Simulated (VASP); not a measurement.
Output of a VASP run:

File OSZICAR:
```
       N       E                     dE             d eps       ncg     rms          rms(c)
DAV:   1     0.523399155548E+02    0.52340E+02   -0.75799E+03  2384   0.119E+03
DAV:   2    -0.303495534100E+02   -0.82689E+02   -0.75802E+02  3472   0.222E+02
DAV:   3    -0.343954489592E+02   -0.40459E+01   -0.40268E+01  3112   0.538E+01
DAV:   4    -0.344306196982E+02   -0.35171E-01   -0.35161E-01  2684   0.580E+00
DAV:   5    -0.344311261253E+02   -0.50643E-03   -0.50641E-03  3028   0.715E-01    0.121E+01
DAV:   6    -0.296914719071E+02    0.47397E+01   -0.16972E+01  2856   0.316E+01    0.424E+00
DAV:   7    -0.297027566336E+02   -0.11285E-01   -0.61673E-01  2660   0.635E+00    0.288E+00
DAV:   8    -0.296947607958E+02    0.79958E-02   -0.75197E-02  2680   0.292E+00    0.472E-01
DAV:   9    -0.296904379052E+02    0.43229E-02   -0.18773E-02  2988   0.104E+00    0.242E-01
DAV:  10    -0.296909934976E+02   -0.55559E-03   -0.22062E-03  2860   0.365E-01    0.118E-01
DAV:  11    -0.296909284270E+02    0.65071E-04   -0.23388E-04  2752   0.127E-01    0.246E-02
DAV:  12    -0.296909321415E+02   -0.37145E-05   -0.72234E-06  2768   0.277E-02    0.831E-03
DAV:  13    -0.296909320003E+02    0.14127E-06   -0.47103E-06  2756   0.181E-02
   1 F= -.29690932E+02 E0= -.29690932E+02  d E =-.136466E-10
```

OUTCAR:
```
------------------------ aborting loop because EDIFF is reached ----------------------------------------
  FORCE on cell =-STRESS in cart. coord.  units (eV):
  Direction    XX          YY          ZZ          XY          YZ          ZX
  --------------------------------------------------------------------------------------
  Total       -1.2017653     -0.4772927      2.8885325      0.6894435      0.0684537      0.3347869
  in kB      -45.5570376    -18.0934172    109.4997395     26.1357219      2.5949707     12.6912476
  external PRESSURE =      15.2830949 kB  Pullay stress =       0.0000000 kB
  volume of cell :       42.26
      direct lattice vectors                 reciprocal lattice vectors
     1.588333000 -2.725199000  0.000000000     0.314795449 -0.183472840  0.000000000
     1.588333000  2.725199000  0.000000000     0.314795449  0.183472840  0.000000000
     0.000000000  0.000000000  4.882081000     0.000000000  0.000000000  0.204830686
  FREE ENERGIE OF THE ION-ELECTRON SYSTEM (eV)
  ---------------------------------------------------
  free  energy   TOTEN  =       -29.6909320003 eV

  energy  without entropy=      -29.6909320002  energy(sigma->0) =      -29.69093200
```
(Selected blocks of OUTCAR.)

**POSCAR**
```
AlN
1
    1.5883330000    -2.7251990000     0.0000000000
    1.5883330000     2.7251990000     0.0000000000
    0.0000000000     0.0000000000     4.8820810000
Al N
2 2
Direct
  0.6666670000   0.3333330000   0.5000000000
  0.3333330000   0.6666670000   0.0000000000
  0.6666670000   0.3333330000   0.8820000000
  0.3571270000   0.6904610000   0.3820000000
```

Q: Write an INCAR and KPOINTS that could have produced this output.

A: This is not unique; one that fits is the input of the run itself, PBE GGA, plane waves, VASP's PBE PAW potentials (set 64).

### INCAR
```
NELM = 100   # most electronic steps
LREAL = .FALSE.
ISMEAR = 0
LCHARG = .FALSE.
SIGMA = 0.05   # width (eV)
GGA = PE   # PBE
EDIFF = 1E-6
ENCUT = 520
PREC = Accurate
LASPH = .TRUE.
ISIF = 2   # forces and stress, cell fixed
LWAVE = .FALSE.
SYSTEM = AlN
ALGO = Normal
```

File KPOINTS:
```
K-points
0
gamma
 7 7 4
```

POTCAR, in this order: Al N (PBE.64 set). Program: vasp_std.

The compound is AlN in the wurtzite structure. The cell was not relaxed at this level, atoms are displaced from their ideal sites.
